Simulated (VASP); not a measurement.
Here is the system:

```xyz
63
Lattice="7.1466 0.0000 0.0000 0.0000 7.1466 0.0000 0.0000 0.0000 7.1466" Properties=species:S:1:pos:R:3 pbc="T T T"
C      3.5733     0.0000     0.0000
C      4.4890     0.9412     0.8972
C      5.3600     1.7438    -0.0232
C      6.2532     2.6979     0.9237
C      5.3480    -0.0435     1.7654
C      6.2943     0.8646     2.6752
C      0.0000     0.0000     0.0000
C      0.8933     0.8933     0.8933
C      1.7866     1.7866     0.0000
C      2.7050     2.6969     0.8901
C      3.5437     3.5724    -0.0128
C      4.4643     4.4532     0.9272
C      5.3599     5.3599     0.0000
C      6.2532     6.2532     0.8933
C      1.7866     0.0000     1.7866
C      2.7019     0.8846     2.7207
C      3.5413     1.8108     1.7789
C      5.3525     3.5867     1.7889
C      6.2447     4.4166     2.6391
C      3.5943     0.0024     3.5929
C      4.5122     0.9116     4.4218
C      5.3408     1.7959     3.5467
C      6.2998     2.7245     4.5015
C      5.3599     0.0000     5.3599
C      6.2532     0.8933     6.2532
C      0.0000     3.5733     0.0000
C      0.8933     4.4666     0.8933
C      1.7866     5.3599     0.0000
C      2.6800     6.2532     0.8933
C      0.0000     1.7866     1.7866
C      0.8933     2.6800     2.6800
C      1.8243     3.5509     1.7842
C      2.7097     4.4884     2.6446
C      3.5892     5.3168     1.7723
C      4.4666     6.2532     2.6800
C      0.0000     0.0000     3.5733
C      0.8933     0.8933     4.4666
C      1.7421     1.7908     3.5841
C      2.7129     2.7242     4.4293
C      4.4390     4.4741     4.4335
C      5.3882     5.3957     3.5266
C      6.2532     6.2532     4.4666
C      1.7866     0.0000     5.3599
C      2.6800     0.8933     6.2532
C      3.5952     1.8212     5.3267
C      4.4666     2.6800     6.2532
C      5.3263     3.5267     5.3380
C      6.2532     4.4666     6.2532
C      0.0000     5.3599     1.7866
C      0.8933     6.2532     2.6800
C      0.0000     3.5733     3.5733
C      0.8933     4.4666     4.4666
C      1.7866     5.3599     3.5733
C      2.6800     6.2532     4.4666
C      0.0000     1.7866     5.3599
C      0.8933     2.6800     6.2532
C      1.7866     3.5733     5.3599
C      2.6800     4.4666     6.2532
C      3.5733     5.3599     5.3599
C      4.4666     6.2532     6.2532
C      0.0000     5.3599     5.3599
C      0.8933     6.2532     6.2532
N      3.5463     3.5892     3.5365
```
Cell charge +1.

Method: PBE GGA, VASP's PBE PAW potentials (set 64) (plane waves; VASP). Settings: PREC = Normal, LREAL = Auto, ISYM = 0, NELECT = 252.0, EDIFF = 1E-5, 400 eV cut-off, 1×1×1 Γ-centred mesh, Gaussian smearing of 0.050 eV, potentials C N. Starting moments (MAGMOM): 63*0.0317. The cell's moment is fixed (NUPDOWN = 2): this is a triplet, an excited state of the positively charged NV centre, whose ground state is a singlet.

At this cut-off the stress carries a Pulay error, which pulls relaxed volumes low. The cell is charged, with a uniform compensating background. The supercell is sampled at Γ alone, which is coarse: total energies, pressure and levels can be off, energies of defects by several tenths of an eV.

**Question.** The ions are relaxed. Which structure does the run end with?

**Answer.** 
```xyz
63
Lattice="7.1466 0.0000 0.0000 0.0000 7.1466 0.0000 0.0000 0.0000 7.1466" Properties=species:S:1:pos:R:3 pbc="T T T"
C      3.5647     7.1399     7.1343
C      4.4825     0.9061     0.9007
C      5.3620     1.7903     7.1397
C      6.2513     2.6785     0.8916
C      5.3619     7.1453     1.7855
C      6.2526     0.8958     2.6747
C      7.1454     0.0006     7.1426
C      0.8976     0.8947     0.8900
C      1.7802     1.7788     7.1349
C      2.7145     2.6859     0.9122
C      3.5812     3.5731     7.1444
C      4.4784     4.4626     0.8905
C      5.3606     5.3705     7.1303
C      6.2571     6.2540     0.8867
C      1.7801     7.1402     1.7734
C      2.7157     0.9191     2.6807
C      3.5067     1.7002     1.6932
C      5.4373     3.6525     1.6809
C      6.2376     4.4480     2.6726
C      3.5823     0.0044     3.5674
C      4.4802     0.8959     4.4581
C      5.4403     1.6856     3.6492
C      6.2400     2.6769     4.4452
C      5.3613     7.1351     5.3660
C      6.2578     0.8913     6.2497
C      0.0073     3.5765     7.1342
C      0.9035     4.4650     0.8948
C      1.7850     5.3597     7.1464
C      2.6842     6.2492     0.8949
C      7.1434     1.7916     1.7868
C      0.8967     2.6806     2.6756
C      1.7988     3.5666     1.8002
C      2.6904     4.4644     2.7056
C      3.5846     5.3512     1.7966
C      4.4709     6.2535     2.6753
C      0.0085     7.1391     3.5717
C      0.9052     0.9000     4.4603
C      1.7996     1.8064     3.5611
C      2.6908     2.7116     4.4581
C      4.4427     4.4637     4.4577
C      5.3453     5.3497     3.5595
C      6.2510     6.2455     4.4614
C      1.7857     0.0055     5.3544
C      2.6849     0.9007     6.2432
C      3.5853     1.8030     5.3454
C      4.4709     2.6807     6.2481
C      5.3452     3.5646     5.3436
C      6.2506     4.4664     6.2404
C      0.0044     5.3639     1.7761
C      0.9007     6.2553     2.6767
C      7.1371     3.5663     3.5618
C      0.8869     4.4672     4.4620
C      1.7752     5.3710     3.5781
C      2.6812     6.2624     4.4631
C      0.0058     1.7808     5.3601
C      0.9004     2.6818     6.2507
C      1.7747     3.5837     5.3654
C      2.6808     4.4686     6.2564
C      3.5599     5.3710     5.3653
C      4.4727     6.2556     6.2509
C      7.1402     5.3584     5.3531
C      0.8953     6.2544     6.2491
N      3.4946     3.6543     3.6477
```
Cell charge +1. The cell ends with 2.00 μB, on the first 30 sites 0.01 0.01 0.01 0.00 0.01 0.00 0.01 0.00 0.01 0.00 0.01 0.00 0.03 0.00 0.01 0.00 0.02 0.33 -0.01 0.01 0.00 0.33 -0.01 0.03 0.00 0.04 0.00 0.01 0.00 0.01 μB.

**Question.** How much energy does the relaxation gain?

**Answer.** The energy (σ→0) changes by -33.7 meV/atom, in 12 ionic steps. Part of this comes from the start, where the atoms around the defect were displaced irregularly.

| step | E(σ→0) (eV) | max force (eV/Å) | pressure (GPa) | volume (Å³) |
|---|---|---|---|---|
| 1 | -569.7090 | 4.009 | -9.85 | 365.00 |
| 2 | -568.4830 | 5.446 | -6.28 | 365.00 |
| 3 | -571.3839 | 1.944 | -9.62 | 365.00 |
| 4 | -571.7102 | 1.437 | -8.27 | 365.00 |
| 5 | -571.7461 | 0.922 | -8.64 | 365.00 |
| 6 | -571.7891 | 0.764 | -8.08 | 365.00 |
| 7 | -571.8168 | 0.254 | -8.32 | 365.00 |
| 8 | -571.8261 | 0.230 | -8.16 | 365.00 |
| 9 | -571.8301 | 0.106 | -8.22 | 365.00 |
| 10 | -571.8313 | 0.075 | -8.18 | 365.00 |
| 11 | -571.8318 | 0.046 | -8.20 | 365.00 |
| 12 | -571.8323 | 0.023 | -8.19 | 365.00 |

The cell is a supercell with a defect, built from C (diamond): N_C-vac_C, charge +1.
